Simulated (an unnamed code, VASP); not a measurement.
# BiSb in two plane-wave programs, part 2 of 2

Aim: how closely do two programs agree when they are given the same cell, functional and k mesh? The cell is generated by rule, not measured, and may not be a known phase. The cell is taken from a series of runs on this material, whose earlier steps may have relaxed, scaled, displaced or heated it; both programs get it as it stands.

VASP 6.6.1 and the unnamed code.

So far: The starting structure; VASP: zone-centre phonons, PBEsol.

The structure was built from a prototype and need not be the compound's stable phase.

### Step 3. The unnamed code: zone-centre phonons, PBEsol

Level of this step: the unnamed code beside VASP: Kohn-Sham DFT, plane waves, PBEsol (unnamed code).

The unnamed code runs on its default PAW (the set named soft_2) files.

The same cell, functional, mesh and smearing now go to the unnamed code, which takes its cutoff from its data sets.

File input.yaml:

```yaml
crystal:
  lattice:
    - [5.2967024953, 0.0, 0.0]
    - [-2.6483512477, 4.5870789172, 0.0]
    - [0.0, 0.0, 6.5878671839]
  atoms:
    - { symbol: Bi, position: [0.3333333333, 0.6666666667, -0.0371482955] }
    - { symbol: Bi, position: [0.6666666667, 0.3333333333, 0.4628517045] }
    - { symbol: Sb, position: [0.3333333333, 0.6666666667, 0.4121482955] }
    - { symbol: Sb, position: [0.6666666667, 0.3333333333, 0.9121482955] }
kpoints:
  mp_grid: { grid: [9, 9, 6] }
hamiltonian:
  xc: pbesol
scf:
  occupations: { method: methfessel_paxton, width: 0.2 }
output:
  eigenvalues: true
phonons:
  method: dfpt
```

Launch:

```console
$ dft run input.yaml --threads 4 --pin off --max-ram 7168MiB --backend cpu --events-out ev --progress --plain --runs-dir out
```

Numbers of over 12 decimals in the logs are rounded to 6 here.

The program printed:

```text
Engine: dft, aarch64-unknown-linux-gnu
Pseudopotentials: kind: paw
Pseudopotential: Bi, paw, valence charge 15, recommended cutoff 420 eV (normal), Bi.paw
Pseudopotential: Sb, paw, valence charge 15, recommended cutoff 420 eV (normal), Sb.paw
Functional definition: PBEsol
  exchange = pbesol_x
  correlation = pbesol_c
Crystal: 4 atoms, lattice volume = 160.061 Å³
Basis set: ecut = 420 eV, 3089 PW (Γ), exchange–correlation on 72×72×96 points (8 copies of the dense FFT grid, shifted against one another)
Bands: 36, of which v1, the nominal top of the filled ones, is band 30 counted from 1 (29 counted from 0)
Symmetry: 12 space group operations
k-points: 140 of 486 (irreducible under 2 space group operations, time reversal used)
Non-local potential: Bi, projectors of the file, l = 0: 2, l = 1: 2, l = 2: 2, l = 3: 2
Non-local potential: Sb, projectors of the file, l = 0: 2, l = 1: 2, l = 2: 2, l = 3: 2
PAW form: soft (Blöchl's): semilocal exchange-correlation on the pseudo side does not see the compensation charge
PAW frozen core: Bi, regenerated for the run's functional, and the local potential with it (the file was generated under x = pbe(κ = 0.804, μ = 0.219515), c = pbe(β = 0.066725))
PAW frozen core: Sb, regenerated for the run's functional, and the local potential with it (the file was generated under x = pbe(κ = 0.804, μ = 0.219515), c = pbe(β = 0.066725))
PAW one-centre angular grid: Bi, 590 points (default); XC on 64 Gauss nodes
PAW one-centre angular grid: Sb, 590 points (default); XC on 64 Gauss nodes
Initial density: superposition of atomic densities (neutral atoms: chi_scale 0, normalization atom), corrected by the library's trained network
Initial wavefunctions: pseudopotential atomic-orbital guess
Functional: x = pbesol(κ = 0.804, μ = 0.123457), c = pbesol(β = 0.046)
SCF iter   1: F=—  HF=-37299.528332 eV  |F-HF|=—  |Δ(HF+E_count)|=         —  Δρ=2.17e-3  dr2=5.32e-3  ethr=1.77e-3  ⟨swp⟩=6.4  Hψ=20798  notcnv=0
preconditioner: auto → LDOS  [metal: Δε(μ)=0.098 eV  Ē_g=7.745 eV  σ=0.200 eV  W_gap=0.40  n_scr=22 (ndim 8)  ℏωp=13.1 eV  f_vac=0.129  D(μ)=1.36/eV (n_scr^D=2)  β→1.0]
SCF iter   2: F=—  HF=-37299.525968 eV  |F-HF|=—  |Δ(HF+E_count)|=   2.36e-3  S|Δr|=    0.00e0  Δρ=6.54e-4  dr2=8.35e-4  ethr=8.87e-6  ⟨swp⟩=2.0  Hψ=10427  notcnv=0
SCF iter   3: F=—  HF=-37299.525666 eV  |F-HF|=—  |Δ(HF+E_count)|=   3.02e-4  S|Δr|=    0.00e0  Δρ=2.90e-4  dr2=1.50e-4  ethr=1.39e-6  ⟨swp⟩=2.0  Hψ=9186  notcnv=0
SCF iter   4: F=—  HF=-37299.525619 eV  |F-HF|=—  |Δ(HF+E_count)|=   4.71e-5  S|Δr|=    0.00e0  Δρ=6.09e-5  dr2=5.12e-6  ethr=2.50e-7  ⟨swp⟩=2.0  Hψ=7776  notcnv=0
SCF iter   5: F=—  HF=-37299.525619 eV  |F-HF|=—  |Δ(HF+E_count)|=   6.45e-8  S|Δr|=    0.00e0  Δρ=2.06e-5  dr2=9.02e-7  ethr=8.54e-9  ⟨swp⟩=2.0  Hψ=9263  notcnv=0
SCF iter   6: F=—  HF=-37299.525619 eV  |F-HF|=—  |Δ(HF+E_count)|=   1.94e-7  S|Δr|=    0.00e0  Δρ=6.47e-6  dr2=7.17e-8  ethr=1.50e-9  ⟨swp⟩=2.0  Hψ=9177  notcnv=0
SCF iter   7: F=—  HF=-37299.525619 eV  |F-HF|=—  |Δ(HF+E_count)|=   6.84e-9  S|Δr|=    0.00e0  Δρ=1.80e-6  dr2=6.94e-9  ethr=1.20e-10  ⟨swp⟩=2.0  Hψ=9209  notcnv=0
SCF iter   8: F=—  HF=-37299.525619 eV  |F-HF|=—  |Δ(HF+E_count)|=   1.56e-9  S|Δr|=    0.00e0  Δρ=4.42e-7  dr2=2.60e-10  ethr=1.16e-11  ⟨swp⟩=2.0  Hψ=9200  notcnv=0
SCF iter   9: F=-37299.525619 eV  HF=-37299.525619 eV  |F-HF|=5.09e-11  |Δ(HF+E_count)|=  2.55e-10  S|Δr|=    0.00e0  Δρ=6.23e-8  dr2=6.20e-12  ethr=1.00e-12  ⟨swp⟩=8.0  Hψ=30348  notcnv=0
SCF 1 converged in 9 iterations: F = -37299.525619 eV  dr2 = 6.20e-12
  greatest PAW one-centre occupation: 0.996 electrons in one spin orbital (limit 2), on the Sb atom at site 3 (counted from 0), in its partial waves of l = 2
DFPT response loops at Γ: preconditioner auto → Kerker (q_TF=auto, 2.317 Å⁻¹) (partly filled bands, converged f_vac=0.136); β = 1.00, the filter's whole step (`scf.mixing.beta` (0.50) is not read by the response loops under this deck's `scf.mixing.preconditioner`; to damp them name `kerker` or `kerker_dos`, under which they read `scf.mixing.beta`, and type it under 1.00, their step now; both keys bind the ground state too); Broyden in place of MSR1
SCF converged after 9 iterations
Stability not checked: this state was not tested for a lower state beside it, because cold or Methfessel-Paxton smearing, or corrected tetrahedra, fill the levels in a way that the test cannot read (fill_not_monotonic; see scf.lower_state_search)
Free energy (F): -37299.525619 eV
Harris-Foulkes:  -37299.525619 eV  (|F-HF|=5.09e-11)
Internal energy: -37299.528521 eV  (E = F + TS)
E sigma→0 (E₀):  -37299.526345 eV
Entropy (-TS):   0.002902 eV (0.726 meV/atom)
Fermi energy:    7.492346 eV
--- Per-component energies (eV) ---
  E_band       = -709.749165
  E_kinetic    = 1019.317896
  E_local      = -7432.851474  (includes V_loc(G=0)·N_el)
  E_nonlocal   = 1851.203733
  E_hartree    = 2947.033111
  E_xc         = -574.603746
  E_vxc        = -480.181206  (∫ρ·V_xc dr)
  E_paw        = -30017.365308  (= ΣΔE_a)
  E_vpaw       = -1561.303411  (= ΣTr[D̂ρ^β])
  E_aug_tail   = -0.000928  (compensation charges beyond the density's cutoff)
  E_ewald      = -5093.105024
  E_core_change = 0.843218  (= ΣΔE_core)
  E_smearing   = 0.002902  (= −TS)
  E_closure    = -0.000000  (closes the sum)
  Σ components = -37299.525619   (vs F -37299.525619, Δ=0.00e0)
--- Band table (eV; the first three rows and the last of 140) ---
  k-point 0: bands = [... 26 lower, 3.9793, 5.6616, 5.6714, 5.6714, 7.4272, 7.4272, 9.5091, 9.5091, ... 2 higher]
  k-point 1: bands = [... 26 lower, 4.0618, 5.5004, 5.5004, 6.0543, 7.5443, 7.5443, 9.1573, 9.2905, ... 2 higher]
  k-point 2: bands = [... 26 lower, 4.3012, 5.1061, 5.1061, 6.5310, 7.8494, 7.8494, 8.1132, 8.8057, ... 2 higher]
  k-point 139: bands = [... 26 lower, 5.5003, 5.5003, 6.5292, 6.5292, 7.7586, 7.7586, 8.6179, 8.6179, ... 2 higher]
--- Phonons (Γ-DFPT): 4 representative perturbations + reference, on 140 of 486 k-points (Σ response iterations 12) ---
  k mesh reduced under 2 symmetry operations, with k and −k counted as one. Each operation leaves every solved perturbation unchanged. A smaller set is not used because it would not reduce the number of displacements times k-points to solve
  ASR residual: 5.434e-5 → 0.000e0 eV/Å²; symmetrization residual: 5.645e-5 eV/Å²
  ASR residual per site (eV/Å²): 5.43e-5 5.43e-5 1.61e-5 1.61e-5
  Γ frequencies (cm⁻¹): -7.90 -7.90 0.00 0.00 0.00 58.22 89.19 89.19 112.32 123.87 123.87 132.86
  non-analytic LO–TO correction: not included (Born effective charges unavailable; polar crystals: no LO–TO splitting at Γ)
```

The job ended after 95 s (4 threads of Arm Neoverse V2, shared host; peak memory 2.8 GiB).

### Step 4. Comparison

Known differences besides the potentials themselves: the data sets hold 60 valence electrons in the unnamed code (on its default PAW (the set named soft_2) files) and 40 in VASP; the cutoff is 420 eV in the unnamed code and 500 eV in VASP; the unnamed code makes its cores anew for this functional, VASP keeps those of its PBE data sets. Total energies have different zeros and are not compared.

Both answers:

| quantity | unnamed code | VASP | difference |
| --- | --- | --- | --- |
| optical mode 1 to 2 (imaginary, printed as negative) (cm⁻¹) | -7.9 | -9.7 | +1.8 |
| optical mode 3 (cm⁻¹) | 58.2 | 59.2 | -1.61 % |
| optical mode 4 to 5 (cm⁻¹) | 89.2 | 89.6 | -0.41 % |
| optical mode 6 (cm⁻¹) | 112.3 | 112.8 | -0.41 % |
| optical mode 7 to 8 (cm⁻¹) | 123.9 | 124.5 | -0.51 % |
| optical mode 9 (cm⁻¹) | 132.9 | 133.6 | -0.59 % |

Modes are paired by rising frequency, not by their patterns, so a pair may set unlike modes beside each other; they are those without the splitting of longitudinal modes.

### Step 5. Results

* r.m.s. difference of the optical zone-centre modes, each program's sorted by frequency (zone-centre phonons, PBEsol): 1.0 cm⁻¹
* difference in optical mode 3 (zone-centre phonons, PBEsol): -1.6 %

What this shows: The r.m.s. difference of the optical zone-centre modes, each program's sorted by frequency is 1.0 cm⁻¹ (zone-centre phonons, PBEsol). The data sets hold unlike numbers of valence electrons (60 in the unnamed code and 40 in VASP), so part of the differences may come from the potentials. Among the rows given in per cent, the largest difference of the zone-centre phonons, PBEsol pair is in optical mode 3, -1.6 %. How closely two codes agree says nothing of how well the functional describes the real material.

[Lines on the potential files, build, host, timing and source positions are cut from VASP's logs without a mark.]

[Logs are printed without paths, hosts, clocks, repeated set-up lines and the standing remarks that a program may print on its own settings, such as how far it seeks lower states.]

[Hosts, paths, dates, database ids (printed as entryN), source tags and the programs' standing remarks are cut or masked in the printed files.]

[VASP runs that did not converge can be left out without a line of their own.]
